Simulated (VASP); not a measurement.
# H2Pb18O in VASP: single point with LDA

Aim: the single point of H2Pb18O with LDA.

Everything below comes from runs of VASP 6.6.1. Logs are shortened: lines on timing, memory, paths and dates and some standing lists are left out, and cuts for length are marked.

## Step 1: The cell of the first run

The cell holds a slab with vacuum, 21 atoms: a = 7.000 Å, b = 10.501 Å, c = 20.716 Å, α = 90.00°, β = 90.00°, γ = 60.00°.

## Step 2: Single point, LDA

Contents of INCAR:

```
SYSTEM = H2Pb18O
PREC = Accurate
ENCUT = 520
EDIFF = 1E-6
ISMEAR = -1
SIGMA = 0.05
LREAL = .FALSE.
LASPH = .TRUE.
NELM = 120
ALGO = Normal
ISIF = 2
LWAVE = .FALSE.
LCHARG = .FALSE.
GGA = CA
NBANDS = 146
GGA_COMPAT = .FALSE.
NELMDL = -8
```

Contents of KPOINTS:

```
Automatic mesh
0
G
  2 1 1
  0 0 0
```

Contents of POSCAR:

```
H2Pb18O
1.0
    7.0003570000      0.0000000000      0.0000000000
    5.2502680000      9.0937310000      0.0000000000
    0.0000000000      0.0000000000     20.7157680000
Pb O H
18 1 2
Direct
    0.1666693988      0.1111095105      0.0482724078
    0.6666724701      0.1111095105      0.0482724078
    0.1666662765      0.4444490386      0.0482724078
    0.6666693477      0.4444490386      0.0482724078
    0.1666714016      0.7777775701      0.0482724078
    0.6666601879      0.7777775701      0.0482724078
   -0.1666642737      0.2222190210      0.1862301219
    0.3333470450      0.2222080244      0.1862301219
   -0.1666673960      0.5555585491      0.1862204674
    0.3333356753      0.5555585491      0.1862156402
   -0.1666622709      0.8888870806      0.1862301219
    0.3333325529      0.8888980771      0.1862204674
    0.0001687765     -0.0001869420      0.3234492682
    0.5002086651     -0.0001979386      0.3234492682
    0.0001881866      0.3331415895      0.3234492682
    0.5002220377      0.3331195963      0.3234492682
    0.0001647417      0.6664701210      0.3234540955
    0.5002271628      0.6664481278      0.3235265041
    0.5218384028      0.6560893433      0.5183298056
    0.6367821222      0.5538760713      0.5238956142
    0.5973650145      0.7120839620      0.5239390594
```

Potentials or basis: VASP PAW LDA potentials, release 64 (Pb_d, O, H).

The run is started by

```sh
$ cat potpaw_LDA.64/Pb_d/POTCAR potpaw_LDA.64/O/POTCAR potpaw_LDA.64/H/POTCAR > POTCAR
$ mpirun -np 1 vasp_std > vasp.out
```

OUTCAR:

```text
SYSTEM = H2Pb18O
   PREC = Accurate
   ENCUT = 520
   EDIFF = 1E-6
   ISMEAR = -1
   LREAL = .FALSE.
   LASPH = .TRUE.
   NELM = 120
   ISIF = 2
   GGA = CA
   NELMDL = -8

 ion  position               nearest neighbor table
   1  0.167  0.111  0.048-  12 3.50   6 3.50   2 3.50   5 3.50   8 3.50   7 3.50   2 3.50   4 3.50
                             3 3.50
   2  0.667  0.111  0.048-   1 3.50   8 3.50   5 3.50   7 3.50  11 3.50   1 3.50   6 3.50   4 3.50
                             3 3.50
   3  0.167  0.444  0.048-  10 3.50   9 3.50   5 3.50   4 3.50   6 3.50   4 3.50   2 3.50   1 3.50
                             8 3.50
   4  0.667  0.444  0.048-  10 3.50   9 3.50   6 3.50   5 3.50   3 3.50   3 3.50   1 3.50   7 3.50
                             2 3.50
   5  0.167  0.778  0.048-  10 3.50  12 3.50   6 3.50   4 3.50   3 3.50   1 3.50   2 3.50  11 3.50
                             6 3.50
   6  0.667  0.778  0.048-  12 3.50   9 3.50   4 3.50   5 3.50   1 3.50   3 3.50   2 3.50  11 3.50
                             5 3.50
   7  0.833  0.222  0.186-  16 3.49  15 3.49  13 3.49  12 3.50   8 3.50  11 3.50   2 3.50   1 3.50
                             8 3.50  10 3.50   4 3.50   9 3.50
   8  0.333  0.222  0.186-  15 3.49  16 3.49  14 3.49  12 3.50  11 3.50   7 3.50   1 3.50   2 3.50
                             7 3.50   3 3.50   9 3.50  10 3.50
   9  0.833  0.556  0.186-  17 3.49  18 3.49  15 3.49   4 3.50   6 3.50   3 3.50  11 3.50  10 3.50
                            10 3.50  12 3.50   7 3.50   8 3.50
  10  0.333  0.556  0.186-  17 3.49  18 3.49  16 3.49   5 3.50   4 3.50   3 3.50  11 3.50   9 3.50
                             9 3.50   7 3.50  12 3.50   8 3.50
  11  0.833  0.889  0.186-  14 3.49  13 3.49  17 3.49   8 3.50   9 3.50  10 3.50  12 3.50   7 3.50
                             2 3.50   5 3.50  12 3.50   6 3.50
  12  0.333  0.889  0.186-  13 3.49  14 3.49  18 3.49   1 3.50   8 3.50   6 3.50   5 3.50   7 3.50
                            11 3.50  11 3.50   9 3.50  10 3.50
  13  0.000  1.000  0.323-  12 3.49  11 3.49   7 3.49  16 3.50  14 3.50  15 3.50  17 3.50  14 3.50
                            18 3.50
  14  0.500  1.000  0.323-  11 3.49  12 3.49   8 3.49  13 3.50  17 3.50  16 3.50  15 3.50  18 3.50
                            13 3.50
  15  0.000  0.333  0.323-   8 3.49   7 3.49   9 3.49  18 3.50  17 3.50  16 3.50  13 3.50  14 3.50
                            16 3.50
  16  0.500  0.333  0.323-   7 3.49   8 3.49  10 3.49  13 3.50  15 3.50  14 3.50  18 3.50  15 3.50
                            17 3.50
  17  0.000  0.666  0.323-  10 3.49   9 3.49  11 3.49  18 3.50  14 3.50  15 3.50  13 3.50  16 3.50
                            18 3.50
  18  0.500  0.666  0.324-   9 3.49  10 3.49  12 3.49  17 3.50  15 3.50  16 3.50  14 3.50  17 3.50
                            13 3.50
  19  0.522  0.656  0.518-  20 0.97  21 0.97
  20  0.637  0.554  0.524-  19 0.97
  21  0.597  0.712  0.524-  19 0.97

  LATTYP: Found a simple monoclinic cell.
 ALAT       =     7.0003570000
 B/A-ratio  =     2.9592445071
 C/A-ratio  =     1.3228757194
 COS(beta)  =    -0.1889822004

  Lattice vectors:

 A1 = (   7.0003570000,   0.0000000000,   0.0000000000)
 A2 = (   0.0000000000,   0.0000000000, -20.7157680000)
 A3 = (  -1.7500890000,   9.0937310000,   0.0000000000)

Analysis of symmetry for initial positions (statically):
=====================================================================
 Subroutine PRICEL returns:
 Original cell was already a primitive cell.

 Routine SETGRP: Setting up the symmetry group for a
 simple monoclinic supercell.

 Subroutine GETGRP returns: Found  1 space group operations
 (whereof  1 operations were pure point group operations)
 out of a pool of  4 trial point group operations.

The static configuration has the point symmetry C_1 .

Analysis of symmetry for dynamics (positions and initial velocities):
=====================================================================
 Subroutine PRICEL returns:
 Original cell was already a primitive cell.

 Routine SETGRP: Setting up the symmetry group for a
 simple monoclinic supercell.

 Subroutine GETGRP returns: Found  1 space group operations
 (whereof  1 operations were pure point group operations)
 out of a pool of  4 trial point group operations.

The dynamic configuration has the point symmetry C_1 .

 Subroutine INISYM returns: Found  1 space group operations
 (whereof  1 operations are pure point group operations),
 and found     1 'primitive' translations

----------------------------------------------------------------------------------------

                                     Primitive cell

  volume of cell :    1318.7526

  direct lattice vectors                    reciprocal lattice vectors
     7.000357000  0.000000000  0.000000000     0.142849858 -0.082474403  0.000000000
     5.250268000  9.093731000  0.000000000     0.000000000  0.109965865  0.000000000
     0.000000000  0.000000000 20.715768000     0.000000000  0.000000000  0.048272408

  length of vectors
     7.000357000 10.500536061 20.715768000     0.164948807  0.109965865  0.048272408

  position of ions in fractional coordinates (direct lattice)
     0.166669399  0.111109511  0.048272408
     0.666672470  0.111109511  0.048272408
     0.166666277  0.444449039  0.048272408
     0.666669348  0.444449039  0.048272408
     0.166671402  0.777777570  0.048272408
     0.666660188  0.777777570  0.048272408
[... 13 lines left out ...]
     0.636782122  0.553876071  0.523895614
     0.597365014  0.712083962  0.523939059

  ion indices of the primitive-cell ions
   primitive index   ion index
                 1           1
                 2           2
                 3           3
                 4           4
                 5           5
                 6           6
[... 13 lines left out ...]
                20          20
                21          21

----------------------------------------------------------------------------------------

 KPOINTS: Automatic mesh

Automatic generation of k-mesh.
 Grid dimensions read from file:
 generate k-points for:    2    1    1

 Generating k-lattice:

  Cartesian coordinates                     Fractional coordinates (reciprocal lattice)
     0.071424929 -0.041237202  0.000000000     0.500000000  0.000000000  0.000000000
     0.000000000  0.109965865  0.000000000     0.000000000  1.000000000  0.000000000
     0.000000000  0.000000000  0.048272408     0.000000000  0.000000000  1.000000000

  Length of vectors
     0.082474404  0.109965865  0.048272408

  Shift w.r.t. Gamma in fractional coordinates (k-lattice)
     0.000000000  0.000000000  0.000000000

 Subroutine IBZKPT returns following result:
 ===========================================

 Found      2 irreducible k-points:

 Following reciprocal coordinates:
            Coordinates               Weight
  0.000000  0.000000  0.000000      1.000000
  0.500000  0.000000  0.000000      1.000000
   k-points           NKPTS =      2   k-points in BZ     NKDIM =      2   number of bands    NBANDS=    146
   number of dos      NEDOS =    301   number of ions     NIONS =     21
   total plane-waves  NPLWV = 691200
   dimension x,y,z NGX =    54 NGY =   80 NGZ =  160
   dimension x,y,z NGXF=   108 NGYF=  160 NGZF=  320
   ions per type =              18   1   2
   NGX,Y,Z   is equivalent  to a cutoff of  12.82, 12.67, 12.84 a.u.
   NGXF,Y,Z  is equivalent  to a cutoff of  25.65, 25.33, 25.68 a.u.
 SYSTEM =  H2Pb18O
   PREC   = accura    normal or accurate (medium, high low for compatibility)
   ISTART =      0    job   : 0-new  1-cont  2-samecut
   ICHARG =      2    charge: 1-file 2-atom 10-const
   ISPIN  =      1    spin polarized calculation?
   LNONCOLLINEAR =      F non collinear calculations
   LSORBIT =      F    spin-orbit coupling
   LASPH  =      T    aspherical Exc in radial PAW
   ENCUT  =  520.0 eV  38.22 Ry    6.18 a.u.  13.02 19.52 38.52*2*pi/ulx,y,z
   NELM   =    120;   NELMIN=  2; NELMDL= -8     # of ELM steps
   EDIFF  = 0.1E-05   stopping-criterion for ELM
   LREAL  =      F    real-space projection
   EDIFFG = 0.1E-04   stopping-criterion for IOM
   NSW    =      0    number of steps for IOM
   IBRION =     -1    ionic relax: 0-MD 1-quasi-New 2-CG
   NFREE  =      0    steps in history (QN), initial steepest desc. (CG)
   ISIF   =      2    stress and relaxation
   ISYM   =      2    0-nonsym 1-usesym 2-fastsym
   POTIM  = 0.5000    time-step for ionic-motion
   TEBEG  =    0.0;   TEEND  =   0.0 temperature during run
   PSTRESS=    0.0 pullay stress
   NELECT =     260.0000    total number of electrons
   NUPDOWN=      -1.0000    fix difference up-down
   EMIN   =  10.00;   EMAX   =-10.00  energy-range for DOS
   EFERMI =   0.00;   METHOD = LEGACY
   ISMEAR =    -1;   SIGMA  =   0.05  broadening in eV -4-tet -1-fermi 0-gaus
   EFERMI_NEDOS =   21; number of points for ismear=-14 and -15
   IALGO  =     38    algorithm
   IMIX   =      4    mixing-type and parameters
     AMIX     =   0.40;   BMIX     =  1.00
     AMIX_MAG =   1.60;   BMIX_MAG =  1.00
  volume/ion in A,a.u.               =      62.80       423.78
  Fermi-wavevector in a.u.,A,eV,Ry     =   0.952821  1.800571 12.352303  0.907869
  Thomas-Fermi vector in A             =   2.081420
   LORBIT       =      0    0 simple, 1 ext, 2 COOP (PROOUT), +10 PAW based schemes
   GGA     = CA    functional components
   LHFCALC =     F    Hartree Fock is set to
   AEXX    =    0.0000 exact exchange contribution
   IVDW    =     0    specifies the selected vdW correction
   LEPSILON=     F    determine dielectric tensor
   LRPA    =     F    only Hartree local field effects (RPA)
 non-spin polarized calculation
  energy-cutoff  :      520.00
  volume of cell :     1318.75
 maximum number of plane-waves:     35578
 NGX is ok and might be reduce to    54
   NGX = 27   NGY = 39   NGZ = 77

 number of electron     260.0000027 magnetization

 Free energy of the ion-electron system (eV)
  ---------------------------------------------------
  ext. energy  EPLUGINS =         0.00000000
  ---------------------------------------------------
  free energy    TOTEN  =       -86.30824665 eV

  energy without entropy =      -86.11584967  energy(sigma->0) =      -86.21204816

 E-fermi :   0.5994     XC(G=0):  -5.3411

 val. band max:        0.5369544291   @ k =   0.5000   0.0000   0.0000
 cond. band min:       0.6178243236   @ k =   0.5000   0.0000   0.0000
 fundamental gap:      0.0808698945
 Fermi energy:         0.5993691115

 k-point     1 :       0.0000    0.0000    0.0000
  band No.  band energies     occupation
      1     -20.5542      2.00000
      2     -16.4937      2.00000
      3     -16.4714      2.00000
      4     -16.4699      2.00000
      5     -16.4675      2.00000
      6     -16.4559      2.00000
[... 134 lines left out ...]
    141       2.0932      0.00000
    142       2.5598      0.00000

 k-point     2 :       0.5000    0.0000    0.0000
  band No.  band energies     occupation
      1     -20.5542      2.00000
      2     -16.4581      2.00000
      3     -16.4568      2.00000
      4     -16.4431      2.00000
      5     -16.4417      2.00000
      6     -16.4393      2.00000
[... 134 lines left out ...]
    141       2.1160      0.00000
    142       2.1215      0.00000
 [bands above 142 left out]

------------------------ aborting loop because EDIFF is reached ----------------------------------------

  FORCE on cell =-STRESS in cart. coord.  units (eV):
  Direction    XX          YY          ZZ          XY          YZ          ZX
  --------------------------------------------------------------------------------------
  -------------------------------------------------------------------------------------
  Total      -15.3946120     -5.0574079    -20.4334748     15.2117045     -2.3330078      0.4453689
  in kB      -18.7032035     -6.1443399    -24.8250126     18.4809857     -2.8344150      0.5410871
  external PRESSURE =     -16.5575187 kB  Pullay stress =       0.0000000 kB

 VOLUME and BASIS-vectors are now :
 -----------------------------------------------------------------------------
  energy-cutoff  :      520.00
  volume of cell :     1318.75
      direct lattice vectors                 reciprocal lattice vectors
     7.000357000  0.000000000  0.000000000     0.142849858 -0.082474403  0.000000000
     5.250268000  9.093731000  0.000000000     0.000000000  0.109965865  0.000000000
     0.000000000  0.000000000 20.715768000     0.000000000  0.000000000  0.048272408

 POSITION                                       TOTAL-FORCE (eV/Angst)
 -----------------------------------------------------------------------------------
      1.75010      1.01040      1.00000        -0.010811      0.067206      0.575550
      5.25030      1.01040      1.00000        -0.013695      0.063412      0.575978
      3.50020      4.04170      1.00000        -0.019214      0.075704      0.582703
      7.00040      4.04170      1.00000        -0.006727      0.064198      0.582359
      5.25030      7.07290      1.00000        -0.017244      0.071545      0.581866
      8.75040      7.07290      1.00000        -0.013189      0.074801      0.584693
[... 13 lines left out ...]
      7.36570      5.03680     10.85290        -0.027484     -0.053821     -0.025465
      7.92040      6.47550     10.85380         0.009292      0.055522     -0.023923
 -----------------------------------------------------------------------------------
    total drift:                                0.000433      0.000035     -0.000252

  FREE ENERGIE OF THE ION-ELECTRON SYSTEM (eV)
  ---------------------------------------------------
  free  energy   TOTEN  =       -86.3082466517 eV

  energy  without entropy=      -86.1158496730  energy(sigma->0) =      -86.21204816
```

Run time: 37 min. Hardware: 1 thread of Intel Xeon 8259CL, shared host; peak memory 0.96 GiB.

Results:

```yaml
Free_energy: -86.3082 eV
Largest_force: 0.590 eV/Å
Band_gap_on_the_k_mesh: zero (bands 130 and 131 overlap by 0.02 eV)
```

Forces on the atoms (eV/Å):
```
Pb  -0.011  0.067  0.576
Pb  -0.014  0.063  0.576
Pb  -0.019  0.076  0.583
Pb  -0.007  0.064  0.582
Pb  -0.017  0.072  0.582
Pb  -0.013  0.075  0.585
Pb   0.002 -0.001 -0.008
Pb   0.000 -0.007 -0.005
Pb  -0.001 -0.002 -0.016
Pb   0.001 -0.002 -0.019
Pb   0.001 -0.004 -0.005
Pb   0.000  0.003 -0.020
Pb   0.007 -0.062 -0.567
Pb   0.016 -0.069 -0.569
Pb   0.012 -0.064 -0.569
Pb   0.018 -0.073 -0.569
Pb   0.000 -0.063 -0.567
Pb   0.023 -0.077 -0.460
O    0.018  0.000 -0.060
H   -0.027 -0.054 -0.025
H    0.009  0.056 -0.024
```

Levels at points of the mesh, in eV from the Fermi level:
| k point | band 125 | band 126 | band 127 | band 128 | band 129 | band 130 | band 131 | band 132 | band 133 | band 134 |
| --- | --- | --- | --- | --- | --- | --- | --- | --- | --- | --- |
| (0.00, 0.00, 0.00) | -1.43 | -1.43 | -0.62 | -0.62 | -0.53 | 0.04 | 0.04 | 0.21 | 0.22 | 0.98 |
| (0.50, 0.00, 0.00) | -0.84 | -0.84 | -0.27 | -0.26 | -0.06 | -0.06 | 0.02 | 0.02 | 0.60 | 0.60 |

Caveat: the k points lie up to 0.62 Å⁻¹ apart; there is no dipole correction, which matters where the two faces differ; spin-orbit coupling is left out, which moves the levels of the heavy elements.

The gap in the log of VASP goes by the Fermi energy; the results here count the filled bands.